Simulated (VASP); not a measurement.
These are PBE GGA, VASP's PBE PAW potentials (set 64) (plane waves; VASP 6.6.1) values and carry that method's errors.

A VASP calculation is set up with these files.

**INCAR**
```
LMAXMIX  =  4   ! l cut-off of mixed one-centre charges
LCHARG  =  .False.
ISIF  =  2   ! forces and stress, cell fixed
LWAVE  =  .False.
LREAL  =  .False.   ! projection in real space or not
GGA  =  PE
PREC  =  Accurate
ENCUT  =  400   ! plane-wave cut-off (eV)
ALGO  =  Normal   ! blocked Davidson
NELM  =  100   ! most electronic steps
LASPH  =  .True.   ! aspherical one-centre terms
SYSTEM  =  KNbO3
ISMEAR  =  0   ! Gaussian
SIGMA  =  0.01   ! width (eV)
EDIFF  =  1E-6   ! SCF stop (eV)
```

**POSCAR**
```
KNbO3
1
    4.0129700000     0.0000000000     0.0000000000
    0.0000000000     4.0129700000     0.0000000000
    0.0000000000     0.0000000000     4.1102900000
K Nb O
1 1 3
Direct
  0.5000000000   0.5000000000   0.4999500000
  0.0000000000   0.0000000000   0.0149200000
  0.5000000000   0.0000000000   0.9741400000
  0.0000000000   0.5000000000   0.9741400000
  0.0000000000   0.0000000000   0.4716500000
```

File KPOINTS:
```
Automatic mesh
0
gamma
8 8 8
0 0 0
```

POTCAR, in this order: K_sv Nb_sv O (PBE.64 set). Program: vasp_std.

The run wrote:

File OSZICAR:
```
       N       E                     dE             d eps       ncg     rms          rms(c)
DAV:   1     0.328311109200E+03    0.32831E+03   -0.19819E+04  3600   0.137E+03
DAV:   2    -0.268795603636E+02   -0.35519E+03   -0.34986E+03  4656   0.468E+02
DAV:   3    -0.475032942624E+02   -0.20624E+02   -0.20577E+02  5992   0.106E+02
DAV:   4    -0.481089221596E+02   -0.60563E+00   -0.60519E+00  5792   0.155E+01
DAV:   5    -0.481165474455E+02   -0.76253E-02   -0.76249E-02  5528   0.163E+00    0.194E+01
DAV:   6    -0.391795228642E+02    0.89370E+01   -0.54895E+01  5464   0.503E+01    0.853E+00
DAV:   7    -0.389529326379E+02    0.22659E+00   -0.46742E+00  5208   0.143E+01    0.445E+00
DAV:   8    -0.389489890997E+02    0.39435E-02   -0.60873E-01  6360   0.643E+00    0.140E+00
DAV:   9    -0.389301596921E+02    0.18829E-01   -0.12200E-01  5136   0.270E+00    0.572E-01
DAV:  10    -0.389310587330E+02   -0.89904E-03   -0.15605E-02  5104   0.971E-01    0.136E-01
DAV:  11    -0.389312604881E+02   -0.20176E-03   -0.12871E-03  6096   0.285E-01    0.505E-02
DAV:  12    -0.389312975635E+02   -0.37075E-04   -0.25620E-04  4720   0.111E-01    0.305E-02
DAV:  13    -0.389313070290E+02   -0.94655E-05   -0.61239E-05  5112   0.608E-02    0.108E-02
DAV:  14    -0.389313086130E+02   -0.15840E-05   -0.62752E-06  4696   0.190E-02    0.462E-03
DAV:  15    -0.389313086478E+02   -0.34804E-07   -0.84785E-07  3080   0.887E-03
   1 F= -.38931309E+02 E0= -.38931309E+02  d E =-.304891E-24
```

### OUTCAR
```
------------------------ aborting loop because EDIFF is reached ----------------------------------------
  FORCE on cell =-STRESS in cart. coord.  units (eV):
  Direction    XX          YY          ZZ          XY          YZ          ZX
  --------------------------------------------------------------------------------------
  Total       -2.1621995     -2.1621995     -1.9846349      0.0000000      0.0000000      0.0000000
  in kB      -52.3361833    -52.3361833    -48.0382217      0.0000000      0.0000000      0.0000000
  external PRESSURE =     -50.9035295 kB  Pullay stress =       0.0000000 kB
  volume of cell :       66.19
      direct lattice vectors                 reciprocal lattice vectors
     4.012970000  0.000000000  0.000000000     0.249191995  0.000000000  0.000000000
     0.000000000  4.012970000  0.000000000     0.000000000  0.249191995  0.000000000
     0.000000000  0.000000000  4.110290000     0.000000000  0.000000000  0.243291836
 POSITION                                       TOTAL-FORCE (eV/Angst)
 -----------------------------------------------------------------------------------
      2.00649      2.00649      2.05494         0.000000      0.000000     -0.015804
      0.00000      0.00000      0.06133         0.000000      0.000000      0.224540
      2.00649      0.00000      4.00400         0.000000     -0.000000      0.086984
      0.00000      2.00649      4.00400         0.000000     -0.000000      0.086984
      0.00000      0.00000      1.93862         0.000000     -0.000000     -0.382704
 -----------------------------------------------------------------------------------
    total drift:                                0.000000      0.000000     -0.000139
  FREE ENERGIE OF THE ION-ELECTRON SYSTEM (eV)
  ---------------------------------------------------
  free  energy   TOTEN  =       -38.9313086478 eV

  energy  without entropy=      -38.9313086478  energy(sigma->0) =      -38.93130865
```
(Selected blocks of OUTCAR.)

At this cut-off the stress carries a Pulay error, which pulls relaxed volumes low.

The structure comes from a computed database's KNbO3 entry (P4mm); how it stands against other phases isn't given here. The cell was not relaxed at this level.
